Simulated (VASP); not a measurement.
```yaml
crystal:
  lattice:
    - [0.00000, 2.07219, 2.07219]
    - [2.07219, 0.00000, 2.07219]
    - [2.07219, 2.07219, 0.00000]
  atoms:
    - { symbol: Be, position: [0.25000, 0.25000, 0.25000] }
    - { symbol: Be, position: [0.75000, 0.75000, 0.75000] }
    - { symbol: C, position: [0.00000, 0.00000, 0.00000] }
```

These are PBEsol GGA, VASP's PBE PAW potentials (set 64) (plane waves; VASP) values and carry that method's errors. Numerical set-up: 600 eV cut-off, 8×8×8 Γ-centred mesh, Gaussian smearing of 0.050 eV, potentials Be C.

Q: Give the stress tensor in GPa (positive for a compressed cell).

A: 
```
30.61   0.00   0.00
 0.00  30.61   0.00
 0.00   0.00  30.61
```
The pressure is its mean diagonal, 30.61 GPa.

The compound is Be2C in the antifluorite structure. This cell was strained or had an atom moved on purpose.
